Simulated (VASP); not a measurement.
# AsH₃: constrained molecular dynamics

AsH₃, molecule in box, 4 atoms in the cell. PBE, constrained or biased molecular dynamics; PAW potentials As, H (PBE set).

Held coordinates: R 1 4.

## Input

INCAR:
```
PREC = Normal
EDIFF = 1E-5
LREAL = F
ALGO = Normal
NELMIN = 4
ISYM = 0
LWAVE = F
LCHARG = F
IBRION = 0
ISIF = 2
TEBEG = 400
POTIM = 1.0
RANDOM_SEED = 231653 0 0
ENCUT = 250
ISMEAR = 0
SIGMA = 0.02
MDALGO = 2
SMASS = 0
LBLUEOUT = T
NSW = 40
```

KPOINTS:
```
k-points
0
Gamma
  1 1 1
```

ICONST:
```
R 1 4 0
R 1 3 7
A 4 1 3 7
M 1 4 3 7
P 1 4 1 3 7
W 1 4 1.83 9 14 7
cX 1 7
X 4 7
```

POSCAR:
```
AsH3
1.0
    8.5000000000      0.0000000000      0.0000000000
    0.0000000000      7.5000000000      0.0000000000
    0.0000000000      0.0000000000      8.0000000000
As H
1 3
Direct
    0.4825000000      0.5700266700      0.4389437400
    0.5490529500      0.5890533300      0.6146187500
    0.3822411800      0.4109466700      0.4898312400
    0.6177588200      0.4500133300      0.3853812500
```

Commands:
```
cat potpaw_PBE.64/As/POTCAR potpaw_PBE.64/H/POTCAR > POTCAR
mpirun -np 1 vasp_gam > vasp.out
```

## Result

- Mean force dA/dxi (eV per unit): -0.44

The thermostat is set to 400 K; after its first fifth the run averages 468 K.

The constraints are off by 4.9e-06 at most, with SHAKETOL = 1e-05.

ICONST:
```
R 1 4 0
R 1 3 7
A 4 1 3 7
M 1 4 3 7
P 1 4 1 3 7
W 1 4 1.83 9 14 7
cX 1 7
X 4 7
```

REPORT:
```
MDALGO =   2
               SCALING =       0
                 CNEXP =     9.000   14.000
           EQUI_REGIME =      0
          SHAKEMAXITER =      1000
              SHAKETOL =   0.100000E-04
          SHAKETOLSOFT =   0.100000E-04
              SHAKESCA =    2.00000000
           RANDOM_SEED =            231653                0                0

   original number of atomic DOF:          9
   number of independent constraints:      1
   number of active DOF:                   8

========================================
         MD step No.       1
========================================

  Atomic velocities initialized by STEP_tb

  >Monit_coord
   mc> R          1.52166
   mc> A          1.60549
   mc> M          1.05717
   mc> P          1.00003
   mc> W          0.87613
   mc> cX         4.10125
   mc> X          0.61776

  SHAKE converged in   14 steps

  >Const_coord
   cc> R    1.52171   1.52171  0.359474E-05

  >Blue_moon
        lambda        |z|^(-1/2)    GkT           |z|^(-1/2)*(lambda+GkT)
   b_m> -0.301158E+01  0.993392E+00  0.300372E-14 -0.299168E+01

  >Energies
                    E_tot             E_pot             E_kin               EPS                ES
[... 57 lines left out ...]
   mc> M          1.07845
   mc> P          0.96585
   mc> W          0.87613
   mc> cX         4.11365
   mc> X          0.53758

  SHAKE converged in   11 steps

  >Const_coord
   cc> R    1.52171   1.52171  0.359176E-05

  >Blue_moon
        lambda        |z|^(-1/2)    GkT           |z|^(-1/2)*(lambda+GkT)
   b_m> -0.375820E+00  0.993392E+00  0.132434E-13 -0.373337E+00

  >Energies
                    E_tot             E_pot             E_kin               EPS                ES
   e_b>   -0.14177164E+02   -0.14261725E+02    0.12415723E+00    0.15545942E-01   -0.53760582E-01

  >Temperature
               T_sim     T_inst
   tmprt>    400.000    360.194

  >Thermostat:
           s(n+1) sdot(n+1)      s(n)   sdot(n)        Qs
   s_b>  -0.16018   0.03439  -0.19496   0.03516   0.00336

           RANDOM_SEED =            231653               24                0
```

Limits: the run is only 0.04 ps long, so its averages are rough.

VASP 6.6.1 took 52 s on 1 core (AMD EPYC 7R43 (Zen 3)), a shared host.
